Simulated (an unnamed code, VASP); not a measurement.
# Cross-check of BN between VASP and the unnamed code, part 2 of 2

Wanted: the spread between two codes on one cell, functional and k mesh. The cell is taken from a series of runs on this material, whose earlier steps may have relaxed, scaled, displaced or heated it; both programs get it as it stands.

VASP 6.6.1 and the unnamed code.

So far. Step 2 (VASP: single point, HSE06): The run ends at a pressure of -2.44 GPa.

## Step 3: unnamed code: single point, HSE06

Level of this step: the unnamed code beside VASP: Kohn-Sham DFT, plane waves, HSE06 (unnamed code).

The unnamed code runs on its PAW soft_1 files.

The same cell, functional, mesh and smearing now go to the unnamed code.

Contents of input.yaml:

```yaml
crystal:
  lattice:
    - [2.549224, 0.0, 0.0]
    - [0.0, 2.549224, 0.0]
    - [0.0, 0.0, 3.605147]
  atoms:
    - { symbol: "N", position: [0.5, 0.0, 0.75] }
    - { symbol: "N", position: [0.0, 0.5, 0.25] }
    - { symbol: B, position: [0.0, 0.0, 0.0] }
    - { symbol: B, position: [0.5, 0.5, 0.5] }
kpoints:
  mp_grid: { grid: [7, 7, 5] }
scf:
  occupations: { method: fermi_dirac, width: 0.02 }
hamiltonian:
  xc: hse06
  pseudopotentials: { kind: paw, paw: { folder: soft_1 } }
basis:
  ecutwfc: 600
output:
  forces: true
  stress: true
  write_density: true
  write_potential: true
  elf: true
  volumetric_format: npy
```

Command:

```
dft run input.yaml --threads 8 --pin off --max-ram 18432MiB --backend cpu --events-out ev --progress --plain --runs-dir out
```

Numbers of over 12 decimals in the logs are rounded to 6 here.

Output:

```text
Warning: output.stress: scf.convergence.dr2_threshold = 1e-7 eV (the SCF's general default) is looser than the 4e-10 eV advised for a printed stress (1e-10 eV for each atom of the cell: 4). What an SCF threshold leaves in a stress goes as its square root, and in the free energy as the threshold itself, and one threshold admits the most on a small cell: [figures from the program's tests cut] Set scf.convergence.dr2_threshold to 4e-10 eV or tighter. The threshold is an SCF's pass mark: one that does not reach it within its budget of iterations ends unconverged, or closes short of it on a stop that the run arms, and scf.convergence.dr2_threshold's page says what that costs each kind of run
Warning: output.stress: scf.exx.energy_threshold = 1e-6 eV is looser than the 4e-8 eV advised for a stress under a hybrid functional (1e-8 eV for each atom of the cell: 4). Every SCF of the exchange loop can meet its threshold on dr2 while the loop round them stops early: no threshold on dr2 bounds what that leaves in the stress. Set scf.exx.energy_threshold to 4e-8 eV or tighter. The threshold is the loop's pass mark: a loop that does not reach it within its budget of cycles ends unconverged, and scf.exx.energy_threshold's page has the law
Engine: dft, aarch64-unknown-linux-gnu
Pseudopotentials: kind: paw
Pseudopotential: N, paw, valence charge 5, recommended cutoff 420 eV (normal), soft_1/N.paw
Pseudopotential: B, paw, valence charge 3, recommended cutoff 420 eV (normal), soft_1/B.paw
Functional definition: HSE06
  parameter a = 0.25
  parameter omega = 0.11/bohr
  exchange = pbe_x - a*pbe_x_sr(omega) + a*exact_x_sr(omega)
  correlation = pbe_c
Crystal: 4 atoms, lattice volume = 23.428 Å³
Basis set: ecut = 600 eV, 775 PW (Γ), exchange–correlation on 48×48×60 points (8 copies of the dense FFT grid, shifted against one another)
Bands: 12, of which v1, the nominal top of the filled ones, is band 8 counted from 1 (7 counted from 0)
Symmetry: 16 space group operations
Space group: F-43m (ITA 216), of the structure as read, at distance tolerance 2.9e-5 Å
k-points: 30 of 245 (time reversal used)
Non-local potential: N, projectors of the file, l = 0: 2, l = 1: 2, l = 2: 1
Non-local potential: B, projectors of the file, l = 0: 2, l = 1: 2, l = 2: 1
PAW form: soft (Blöchl's): semilocal exchange-correlation on the pseudo side does not see the compensation charge
PAW frozen core: N, regenerated for the run's functional, and the local potential with it (the file was generated under x = pbe(κ = 0.804, μ = 0.219515), c = pbe(β = 0.066725))
PAW frozen core: B, regenerated for the run's functional, and the local potential with it (the file was generated under x = pbe(κ = 0.804, μ = 0.219515), c = pbe(β = 0.066725))
PAW one-centre angular grid: N, 110 points (default); XC on 64 Gauss nodes
PAW one-centre angular grid: B, 110 points (default); XC on 64 Gauss nodes
Initial density: superposition of atomic densities (chi_scale 0.1, normalization cell, long waves kept (reshape's long-wave potential 0.00 eV rms))
Initial wavefunctions: pseudopotential atomic-orbital guess
Functional: x = pbe(κ = 0.804, μ = 0.219515), c = pbe(β = 0.066725), warm-up for x = pbe(κ = 0.804, μ = 0.219515) + 0.25 (exact − pbe) at short range (hse, ω = 0.207870 Å⁻¹), c = pbe(β = 0.066725); HSE06 as pw.x's `hse` composes it (authors' and Libxc's form: `xc: wpbeh`)
SCF iter   1: F=—  HF=-1085.887107 eV  |F-HF|=—  |Δ(HF+E_count)|=         —  Δρ=1.47e-1  dr2=4.09e0  ethr=1.00e-1  ⟨swp⟩=4.0  Hψ=1268  notcnv=0
preconditioner: auto → none  [insulator: Δε(μ)=5.755 eV  Ē_g=18.423 eV  σ=0.020 eV  W_gap=1.00  n_scr=6 (ndim 8)  ℏωp=30.7 eV  f_vac=0.000  D(μ)=0.00/eV (n_scr^D=0)]
SCF iter   2: F=—  HF=-1084.663992 eV  |F-HF|=—  |Δ(HF+E_count)|=    1.22e0  Δρ=6.23e-2  dr2=4.93e-1  ethr=2.56e-2  ⟨swp⟩=3.1  Hψ=927  notcnv=0
SCF iter   3: F=—  HF=-1084.565178 eV  |F-HF|=—  |Δ(HF+E_count)|=   9.88e-2  Δρ=2.33e-2  dr2=7.21e-2  ethr=3.08e-3  ⟨swp⟩=3.2  Hψ=812  notcnv=0  defer=4
iter 4 solved again at ethr=7.97e-6 eV; its pass at ethr=4.51e-4 eV (dr2=1.27e-3 eV) is discarded
SCF iter   4: F=-1084.561090 eV  HF=-1084.561546 eV  |F-HF|=4.57e-4  |Δ(HF+E_count)|=   3.63e-3  Δρ=3.19e-3  dr2=1.40e-3  ethr=7.97e-6  ⟨swp⟩=4.2  Hψ=1775  notcnv=0  defer=12
SCF 1 stopped early in 4 iterations: F = -1084.561090 eV  dr2 = 1.40e-3
  greatest PAW one-centre occupation: 0.790 electrons in one spin orbital (limit 2), on the N atom at site 1 (counted from 0), in its partial waves of l = 0
Initial density: handed on by an earlier stage of this run
Initial wavefunctions: those handed on with the density
Functional: x = pbe(κ = 0.804, μ = 0.219515) + 0.25 (exact − pbe) at short range (hse, ω = 0.207870 Å⁻¹), c = pbe(β = 0.066725); HSE06 as pw.x's `hse` composes it (authors' and Libxc's form: `xc: wpbeh`)
Exchange kernel: α = 0.2500, screened, ω = 0.2079 Å⁻¹, Wigner–Seitz truncation, v(0) = 1042.1363 eV·Å³, q-mesh 7×7×5, nearest image of the exchange supercell L = 17.84 Å, pair-density grid 18×18×24, without the augmentation charges, whose exchange is taken in its separable form by FFT convolution over the k-point mesh (sized by the pseudopotential files, 24×24×30 at the most), smooth part of the exact exchange by density-matrix convolution
Frozen-core exchange: fock
SCF iter   1: F=—  HF=-1084.927942 eV  |F-HF|=—  |Δ(HF+E_count)|=         —  Δρ=1.20e-2  dr2=1.83e-2  ethr=8.77e-5  ⟨swp⟩=5.0  Hψ=1427  notcnv=0
preconditioner: auto → none  [insulator: Δε(μ)=5.768 eV  Ē_g=20.381 eV  σ=0.020 eV  W_gap=1.00  n_scr=6 (ndim 8)  ℏωp=30.7 eV  f_vac=0.000  D(μ)=0.00/eV (n_scr^D=0)]
SCF iter   2: F=—  HF=-1084.921288 eV  |F-HF|=—  |Δ(HF+E_count)|=   6.65e-3  Δρ=5.70e-3  dr2=2.83e-3  ethr=8.77e-5  ⟨swp⟩=2.9  Hψ=784  notcnv=0
SCF iter   3: F=—  HF=-1084.924329 eV  |F-HF|=—  |Δ(HF+E_count)|=   3.04e-3  Δρ=7.71e-4  dr2=6.54e-5  ethr=1.62e-5  ⟨swp⟩=3.6  Hψ=863  notcnv=0  defer=8
SCF iter   4: F=-1084.924307 eV  HF=-1084.924308 eV  |F-HF|=9.67e-7  |Δ(HF+E_count)|=   2.13e-5  Δρ=9.49e-5  dr2=3.54e-6  ethr=3.42e-7  ⟨swp⟩=3.0  Hψ=779  notcnv=0  defer=1
SCF 2 stopped early in 4 iterations: F = -1084.924307 eV  dr2 = 3.54e-6
  greatest PAW one-centre occupation: 0.793 electrons in one spin orbital (limit 2), on the N atom at site 1 (counted from 0), in its partial waves of l = 0
hybrid outer 1: dexx = +4.251e-3 eV, tail = 1.25e-5 eV
Exchange kernel: α = 0.2500, screened, ω = 0.2079 Å⁻¹, Wigner–Seitz truncation, v(0) = 1042.1363 eV·Å³, q-mesh 7×7×5, nearest image of the exchange supercell L = 17.84 Å, pair-density grid 18×18×24, without the augmentation charges, whose exchange is taken in its separable form by FFT convolution over the k-point mesh (sized by the pseudopotential files, 24×24×30 at the most), smooth part of the exact exchange by density-matrix convolution
Frozen-core exchange: fock
SCF iter   1: F=—  HF=-1084.924273 eV  |F-HF|=—  |Δ(HF+E_count)|=         —  Δρ=5.28e-5  dr2=3.67e-7  ethr=3.89e-7  ⟨swp⟩=4.9  Hψ=959  notcnv=0
preconditioner: auto → none  [insulator: Δε(μ)=5.794 eV  Ē_g=20.370 eV  σ=0.020 eV  W_gap=1.00  n_scr=6 (ndim 8)  ℏωp=30.7 eV  f_vac=0.000  D(μ)=0.00/eV (n_scr^D=0)]
SCF iter   2: F=—  HF=-1084.924273 eV  |F-HF|=—  |Δ(HF+E_count)|=   4.79e-8  Δρ=2.00e-5  dr2=6.81e-8  ethr=1.98e-9  ⟨swp⟩=3.3  Hψ=815  notcnv=0
SCF iter   3: F=-1084.924273 eV  HF=-1084.924273 eV  |F-HF|=5.03e-9  |Δ(HF+E_count)|=   2.41e-7  Δρ=8.60e-6  dr2=1.04e-8  ethr=2.73e-10  ⟨swp⟩=3.8  Hψ=984  notcnv=0  defer=7
SCF 3 converged in 3 iterations: F = -1084.924273 eV  dr2 = 1.04e-8
  Residual-converged pass: ⟨swp⟩=3.0  Hψ=738  notcnv=0  max |occ|·‖R‖ = 2.4e-6 eV (tolerance 2.4e-6 eV)  dr2=1.03e-8  dr2_onsite=4.48e-11  max |Δocc| = 0.0e0
hybrid outer 2: dexx = +2.947e-7 eV, tail = 2.17e-8 eV, Δε = 1.12e-3 eV (about 6.10e-5 eV left of the loop's levels)
hybrid SCF converged: 2 outer / 7 inner (+4 warm-up), last move |dexx| = 2.95e-7 eV, tail = 2.17e-8 eV
Stability not checked: this state was not tested for a lower state beside it, because the functional holds exact exchange (a hybrid, or Hartree-Fock), whose exchange loop this test does not read (fock_operator; see scf.lower_state_search)
Free energy (F): -1084.924273 eV
Frozen-core exchange: fock
Harris-Foulkes:  -1084.924273 eV  (|F-HF|=5.03e-9)
Internal energy: -1084.924273 eV  (E = F + TS)
E sigma→0 (E₀):  -1084.924273 eV
Fermi energy:    13.345119 eV
--- Per-component energies (eV) ---
  E_band       = 28.793738
  E_kinetic    = 368.122232
  E_local      = -314.203086  (includes V_loc(G=0)·N_el)
  E_nonlocal   = 82.700271
  E_hartree    = 97.584009
  E_xc         = -151.161260
  E_vxc        = -185.116827  (∫ρ·V_xc dr)
  E_exx        = -39.193822  (= α·E_x^exact, valence–valence)
  E_paw        = -409.975031  (= ΣΔE_a)
  E_vpaw       = -39.488184  (= ΣTr[D̂ρ^β])
  E_aug_tail   = 0.000057  (compensation charges beyond the density's cutoff)
  E_ewald      = -718.728236
  E_core_change = -0.069406  (= ΣΔE_core)
  E_smearing   = -0.000000  (= −TS)
  E_closure    = -0.000002  (closes the sum)
  Σ components = -1084.924273   (vs F -1084.924273, Δ=0.00e0)
--- Forces (eV/Å), atoms counted from 1 ---
  atom   1  N      0.00000000     0.00000000     0.00000000
  atom   2  N      0.00000000     0.00000000     0.00000000
  atom   3  B     -0.00000000     0.00000000    -0.00000000
  atom   4  B     -0.00000000     0.00000000    -0.00000000
  max |Σ_I F_I| component: 1.67e-16 eV/Å
--- Stress (GPa, compression-positive) ---
       -3.101052       0.000000      -0.000000
        0.000000      -3.101052       0.000000
       -0.000000      -0.000000      -3.137709
  P = ⅓ Tr σ = -3.1133 GPa (-31.133 kbar)
--- Band table (eV; the first three rows and the last of 30) ---
  k-point 0: bands = ["-11.7583", "-5.6995", "0.6200", "5.0829", "5.0829", "10.4367", "10.4367", "10.4370", "16.2315", "21.0421"]
  k-point 1: bands = ["-11.4069", "-6.8275", "2.0172", "5.4334", "5.4334", "9.5255", "9.6226", "9.6226", "16.7606", "20.5147"]
  k-point 2: bands = ["-10.3748", "-8.7519", "4.6783", "6.4473", "6.4473", "7.3610", "7.9780", "7.9780", "18.0673", "19.4535"]
  k-point 29: bands = ["-5.7937", "-5.5506", "1.5746", "1.7271", "2.2380", "3.3160", "4.4897", "5.0082", "20.5049", "21.0129"]
  guard bands above this table: 2 of the run's 12 bands. The solve was not asked for them (output.publish_guard_bands: true or output.eigenvalues: true publishes all)
```

Together with a second run for the bands (not shown), it took 2.3 min on 8 threads of Arm Neoverse V1, shared host.

In the SCF lines HF is the Harris–Foulkes energy and dr2 the Hartree energy of the density residual, in eV; the loop may stop once dr2 is under the threshold and the program's other checks hold. Hψ counts applications of the Hamiltonian.

The run ends at a pressure of -3.11 GPa.

## Step 4: Comparison

Known differences besides the potentials themselves: exact exchange at q = 0 is treated differently, which shows on coarse meshes; VASP keeps PBE cores, the unnamed code makes them for the functional; the cutoff is 600 eV in the unnamed code and 520 eV in VASP; VASP takes a coarser grid for exact exchange (PRECFOCK = Fast). Total energies have different zeros and are not compared.

Compared:

```
              quantity  unnamed  VASP  difference
        pressure (GPa)   -3.11  -2.44       -0.67
gap on the k mesh (eV)   5.794  5.784      +0.010
```

A gap on the mesh is an upper bound, since the band edges may lie between its points.

## Step 5: Results

| Property | Result |
| --- | --- |
| difference in gap on the k mesh (single point, HSE06) | 0.010 eV |
| difference in pressure (single point, HSE06) | -0.67 GPa |

**Reading.** The difference in pressure is -0.67 GPa (single point, HSE06), within the 1 GPa picked in this series as the mark of a large difference. How closely two codes agree says nothing of how well the functional describes the real material.

[Lines on the potential files, build, host, timing and source positions are cut from VASP's logs without a mark.]

[Logs are printed without paths, hosts, clocks, repeated set-up lines and the standing remarks that a program may print on its own settings, such as how far it seeks lower states.]

[Hosts, paths, dates, database ids (printed as entryN), source tags and the programs' standing remarks are cut or masked in the printed files.]

[VASP runs that did not converge can be left out without a line of their own.]
